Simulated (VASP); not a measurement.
# GaGeTe (P1) in VASP: single point with PBEsol

Aim: the single point of GaGeTe with PBEsol.

Program: VASP 6.6.1. These are calculated values, not measurements. Logs are shortened: lines on timing, memory, paths and dates and some standing lists are left out, and cuts for length are marked.

## Step 1: The cell of the first run

The typed cell holds 6 atoms: a = 4.283 Å, b = 5.054 Å, c = 6.710 Å, α = 90.01°, β = 87.61°, γ = 90.02°.

## Step 2: Single point, PBEsol

Input file INCAR:

```
PREC = Accurate
ENCUT = 500
EDIFF = 1E-6
ISMEAR = -1
SIGMA = 0.05
LREAL = False
LASPH = True
NELM = 120
ALGO = Normal
ISIF = 2
LWAVE = False
LCHARG = True
GGA = PS
LELF = True
LVHAR = True
NBANDS = 42
GGA_COMPAT = False
```

Input file KPOINTS:

```
Automatic mesh
0
Gamma
  4 4 4
```

Input file POSCAR:

```
GaGeTe
1.0
    4.2822902596     -0.0035137636      0.0854411817
    0.0022233567      5.0536012231     -0.0002161277
    0.1460408993     -0.0005184614      6.7086201248
Ga Ge Te
2 2 2
Direct
    0.7192449189     -0.0009614484      0.7448483417
   -0.2176493419      0.4998559400      0.2698104573
    0.2133743855     -0.0004047884      0.5236226112
    0.2882073954      0.4995880336      0.4910041379
    0.4946171130      0.4992625987      0.8677433499
    0.0068918543     -0.0000609268      0.1468776011
```

Potentials or basis: VASP PAW PBE potentials, release 64 (Ga_d, Ge_d, Te).

Command:

```console
> cat potpaw_PBE.64/Ga_d/POTCAR potpaw_PBE.64/Ge_d/POTCAR potpaw_PBE.64/Te/POTCAR > POTCAR
> mpirun -np 1 vasp_std > vasp.out
```

OUTCAR:

```text
PREC = Accurate
   ENCUT = 500
   EDIFF = 1E-6
   ISMEAR = -1
   LREAL = False
   LASPH = True
   NELM = 120
   ISIF = 2
   GGA = PS

 ion  position               nearest neighbor table
   1  0.719  0.999  0.745-   3 2.53   3 2.68   5 2.81   5 2.82   6 3.01
   2  0.782  0.500  0.270-   4 2.53   4 2.68   6 2.81   6 2.82   5 3.01
   3  0.213  1.000  0.524-   1 2.53   4 2.56   4 2.56   1 2.68   6 2.71
   4  0.288  0.500  0.491-   2 2.53   3 2.56   3 2.56   2 2.68   5 2.71
   5  0.495  0.499  0.868-   4 2.71   1 2.81   1 2.82   2 3.01
   6  0.007  1.000  0.147-   3 2.71   2 2.81   2 2.82   1 3.01

  LATTYP: Found a triclinic cell.
 ALAT       =     4.2831439866
 B/A-ratio  =     1.5666551417
 C/A-ratio  =     1.1798813518
 COS(alpha) =     0.0001104463
 COS(beta)  =     0.0003813560
 COS(gamma) =     0.0417032246

  Lattice vectors:

 A1 = (   4.2822902596,  -0.0035137636,   0.0854411817)
 A2 = (   0.1460408993,  -0.0005184614,   6.7086201248)
 A3 = (  -0.0022233567,  -5.0536012231,   0.0002161277)

Analysis of symmetry for initial positions (statically):
=====================================================================
 Subroutine PRICEL returns:
 Original cell was already a primitive cell.

 Routine SETGRP: Setting up the symmetry group for a
 triclinic supercell.

 Subroutine GETGRP returns: Found  1 space group operations
 (whereof  1 operations were pure point group operations)
 out of a pool of  2 trial point group operations.

The static configuration has the point symmetry C_1 .

Analysis of symmetry for dynamics (positions and initial velocities):
=====================================================================
 Subroutine PRICEL returns:
 Original cell was already a primitive cell.

 Routine SETGRP: Setting up the symmetry group for a
 triclinic supercell.

 Subroutine GETGRP returns: Found  1 space group operations
 (whereof  1 operations were pure point group operations)
 out of a pool of  2 trial point group operations.

The dynamic configuration has the point symmetry C_1 .

 Subroutine INISYM returns: Found  1 space group operations
 (whereof  1 operations are pure point group operations),
 and found     1 'primitive' translations

----------------------------------------------------------------------------------------

                                     Primitive cell

  volume of cell :     145.1182

  direct lattice vectors                    reciprocal lattice vectors
     4.282290260 -0.003513764  0.085441182     0.233621289 -0.000103000 -0.005085743
     0.002223357  5.053601223 -0.000216128     0.000162131  0.197878621  0.000011763
     0.146040899 -0.000518461  6.708620125    -0.002975402  0.000007687  0.149126723

  length of vectors
     4.283143987  5.053601717  6.710209549     0.233676661  0.197878688  0.149156403

  position of ions in fractional coordinates (direct lattice)
     0.719244919  0.999038552  0.744848342
     0.782350658  0.499855940  0.269810457
     0.213374386  0.999595212  0.523622611
     0.288207395  0.499588034  0.491004138
     0.494617113  0.499262599  0.867743350
     0.006891854  0.999939073  0.146877601

  ion indices of the primitive-cell ions
   primitive index   ion index
                 1           1
                 2           2
                 3           3
                 4           4
                 5           5
                 6           6

----------------------------------------------------------------------------------------

 KPOINTS: Automatic mesh

Automatic generation of k-mesh.
 Grid dimensions read from file:
 generate k-points for:    4    4    4

 Generating k-lattice:

  Cartesian coordinates                     Fractional coordinates (reciprocal lattice)
     0.058405322 -0.000025750 -0.001271436     0.250000000 -0.000000000 -0.000000000
     0.000040533  0.049469655  0.000002941     0.000000000  0.250000000  0.000000000
    -0.000743851  0.000001922  0.037281681     0.000000000  0.000000000  0.250000000

  Length of vectors
     0.058419165  0.049469672  0.037289101

  Shift w.r.t. Gamma in fractional coordinates (k-lattice)
     0.000000000  0.000000000  0.000000000

 Subroutine IBZKPT returns following result:
 ===========================================

 Found     36 irreducible k-points:

 Following reciprocal coordinates:
            Coordinates               Weight
  0.000000  0.000000  0.000000      1.000000
  0.250000 -0.000000  0.000000      2.000000
  0.500000 -0.000000  0.000000      1.000000
 -0.000000  0.250000  0.000000      2.000000
  0.250000  0.250000  0.000000      2.000000
  0.500000  0.250000  0.000000      2.000000
[... 16 lines left out ...]
 -0.000000 -0.250000  0.250000      2.000000
  0.250000 -0.250000  0.250000      2.000000
 [... further k-points ...]
   k-points           NKPTS =     36   k-points in BZ     NKDIM =     36   number of bands    NBANDS=     42
   number of dos      NEDOS =    301   number of ions     NIONS =      6
   total plane-waves  NPLWV =  64000
   dimension x,y,z NGX =    32 NGY =   40 NGZ =   50
   dimension x,y,z NGXF=    64 NGYF=   80 NGZF=  100
   ions per type =               2   2   2
   NGX,Y,Z   is equivalent  to a cutoff of  12.42, 13.16, 12.39 a.u.
   NGXF,Y,Z  is equivalent  to a cutoff of  24.84, 26.32, 24.78 a.u.
 SYSTEM =  unknown system
   PREC   = accura    normal or accurate (medium, high low for compatibility)
   ISTART =      0    job   : 0-new  1-cont  2-samecut
   ICHARG =      2    charge: 1-file 2-atom 10-const
   ISPIN  =      1    spin polarized calculation?
   LNONCOLLINEAR =      F non collinear calculations
   LSORBIT =      F    spin-orbit coupling
   LASPH  =      T    aspherical Exc in radial PAW
   ENCUT  =  500.0 eV  36.75 Ry    6.06 a.u.   7.81  9.21 12.23*2*pi/ulx,y,z
   NELM   =    120;   NELMIN=  2; NELMDL= -5     # of ELM steps
   EDIFF  = 0.1E-05   stopping-criterion for ELM
   LREAL  =      F    real-space projection
   EDIFFG = 0.1E-04   stopping-criterion for IOM
   NSW    =      0    number of steps for IOM
   IBRION =     -1    ionic relax: 0-MD 1-quasi-New 2-CG
   NFREE  =      0    steps in history (QN), initial steepest desc. (CG)
   ISIF   =      2    stress and relaxation
   ISYM   =      2    0-nonsym 1-usesym 2-fastsym
   POTIM  = 0.5000    time-step for ionic-motion
   TEBEG  =    0.0;   TEEND  =   0.0 temperature during run
   PSTRESS=    0.0 pullay stress
   NELECT =      66.0000    total number of electrons
   NUPDOWN=      -1.0000    fix difference up-down
   EMIN   =  10.00;   EMAX   =-10.00  energy-range for DOS
   EFERMI =   0.00;   METHOD = LEGACY
   ISMEAR =    -1;   SIGMA  =   0.05  broadening in eV -4-tet -1-fermi 0-gaus
   EFERMI_NEDOS =   21; number of points for ismear=-14 and -15
   IALGO  =     38    algorithm
   IMIX   =      4    mixing-type and parameters
     AMIX     =   0.40;   BMIX     =  1.00
     AMIX_MAG =   1.60;   BMIX_MAG =  1.00
  volume/ion in A,a.u.               =      24.19       163.22
  Fermi-wavevector in a.u.,A,eV,Ry     =   1.258971  2.379109 21.565326  1.585007
  Thomas-Fermi vector in A             =   2.392554
   LORBIT       =      0    0 simple, 1 ext, 2 COOP (PROOUT), +10 PAW based schemes
   GGA     = PS    functional components
   LHFCALC =     F    Hartree Fock is set to
   AEXX    =    0.0000 exact exchange contribution
   IVDW    =     0    specifies the selected vdW correction
   LEPSILON=     F    determine dielectric tensor
   LRPA    =     F    only Hartree local field effects (RPA)
 non-spin polarized calculation
  energy-cutoff  :      500.00
  volume of cell :      145.12
 maximum number of plane-waves:      3702
   NGX = 15   NGY = 19   NGZ = 25

 number of electron      66.0000016 magnetization

 Free energy of the ion-electron system (eV)
  ---------------------------------------------------
  ext. energy  EPLUGINS =         0.00000000
  ---------------------------------------------------
  free energy    TOTEN  =       -23.58784476 eV

  energy without entropy =      -23.56567253  energy(sigma->0) =      -23.57675864

 E-fermi :   5.5681     XC(G=0): -10.2100

 val. band max:        5.5601895004   @ k =  -0.0000  -0.2500   0.2500
 cond. band min:       5.5877760098   @ k =  -0.2500   0.0000   0.2500
 fundamental gap:      0.0275865094
 Fermi energy:         5.5681009967

 k-point     1 :       0.0000    0.0000    0.0000
  band No.  band energies     occupation
      1     -18.9877      2.00000
      2     -18.8896      2.00000
      3     -18.8448      2.00000
      4     -18.8365      2.00000
      5     -18.8359      2.00000
      6     -18.8325      2.00000
[... 34 lines left out ...]
     41      10.2917      0.00000
     42      10.5257      0.00000

 k-point     2 :       0.2500   -0.0000    0.0000
  band No.  band energies     occupation
      1     -18.9875      2.00000
      2     -18.8897      2.00000
      3     -18.8454      2.00000
      4     -18.8371      2.00000
      5     -18.8361      2.00000
      6     -18.8312      2.00000
[... 34 lines left out ...]
     41      10.6361      0.00000
     42      10.6468      0.00000

 k-point     3 :       0.5000   -0.0000    0.0000
  band No.  band energies     occupation
      1     -18.9873      2.00000
      2     -18.8897      2.00000
      3     -18.8461      2.00000
      4     -18.8377      2.00000
      5     -18.8363      2.00000
      6     -18.8299      2.00000
[... 34 lines left out ...]
     41      10.9621      0.00000
     42      11.4870      0.00000

 k-point     4 :      -0.0000    0.2500    0.0000
  band No.  band energies     occupation
      1     -18.9558      2.00000
      2     -18.8714      2.00000
      3     -18.8467      2.00000
      4     -18.8389      2.00000
      5     -18.8313      2.00000
      6     -18.8278      2.00000
[... 844 lines left out ...]
     41      11.0805      0.00000
     42      11.0832      0.00000

 k-point    23 :      -0.0000   -0.2500    0.2500
  band No.  band energies     occupation
      1     -18.9558      2.00000
      2     -18.8715      2.00000
      3     -18.8467      2.00000
      4     -18.8389      2.00000
      5     -18.8313      2.00000
      6     -18.8278      2.00000
[... 34 lines left out ...]
     41      10.2034      0.00000
     42      10.8061      0.00000

 k-point    24 :       0.2500   -0.2500    0.2500
  band No.  band energies     occupation
      1     -18.9556      2.00000
      2     -18.8715      2.00000
      3     -18.8471      2.00000
      4     -18.8391      2.00000
      5     -18.8305      2.00000
      6     -18.8275      2.00000
[... 34 lines left out ...]
     41      10.3558      0.00000
     42      11.7465      0.00000

 [... further k-points ...]

------------------------ aborting loop because EDIFF is reached ----------------------------------------

  FORCE on cell =-STRESS in cart. coord.  units (eV):
  Direction    XX          YY          ZZ          XY          YZ          ZX
  --------------------------------------------------------------------------------------
  -------------------------------------------------------------------------------------
  Total       -0.0099457      0.0389726      0.0518721      0.0016127      0.0050422      0.0087768
  in kB       -0.1098060      0.4302768      0.5726940      0.0178045      0.0556690      0.0969002
  external PRESSURE =       0.2977216 kB  Pullay stress =       0.0000000 kB

 VOLUME and BASIS-vectors are now :
 -----------------------------------------------------------------------------
  energy-cutoff  :      500.00
  volume of cell :      145.12
      direct lattice vectors                 reciprocal lattice vectors
     4.282290260 -0.003513764  0.085441182     0.233621289 -0.000103000 -0.005085743
     0.002223357  5.053601223 -0.000216128     0.000162131  0.197878621  0.000011763
     0.146040899 -0.000518461  6.708620125    -0.002975402  0.000007687  0.149126723

 POSITION                                       TOTAL-FORCE (eV/Angst)
 -----------------------------------------------------------------------------------
      3.19102      5.04583      5.05814         0.001823      0.002757     -0.008081
      3.39077      2.52318      1.87679        -0.001801      0.000958      0.007072
      0.99242      5.05053      3.53080         0.000410     -0.000456      0.009289
      1.30701      2.52345      3.31848        -0.001070      0.000255     -0.007936
      2.24593      2.52089      5.86351         0.000531      0.002165      0.007688
      0.05319      5.05319      0.98572         0.000105     -0.005679     -0.008032
 -----------------------------------------------------------------------------------
    total drift:                               -0.001223      0.000136      0.002401

  FREE ENERGIE OF THE ION-ELECTRON SYSTEM (eV)
  ---------------------------------------------------
  free  energy   TOTEN  =       -23.5878447555 eV

  energy  without entropy=      -23.5656725319  energy(sigma->0) =      -23.57675864
```

Wall time 3.1 min (1 thread of Oxide Virtual Turin-like, shared host); peak memory 0.32 GiB.

What came out:

| Quantity | Value |
| --- | --- |
| Free energy | -23.5878 eV |
| Pressure | 0.0 GPa |
| Largest force | 0.010 eV/Å |
| Band gap on the k mesh | zero (bands 33 and 34 overlap by 3.04 eV) |

Forces on the atoms (eV/Å):
```
Ga   0.002  0.003 -0.008
Ga  -0.002  0.001  0.007
Ge   0.000  0.000  0.009
Ge  -0.001  0.000 -0.008
Te   0.001  0.002  0.008
Te   0.000 -0.006 -0.008
```

Caveat: the k points lie up to 0.37 Å⁻¹ apart, too coarse for converged energies and pressures of a metal; the PAW data sets were made with another functional, which shifts forces and pressure a little; spin-orbit coupling is left out, which moves the levels of the heavy elements.

The gap in the log of VASP goes by the Fermi energy; the results here count the filled bands.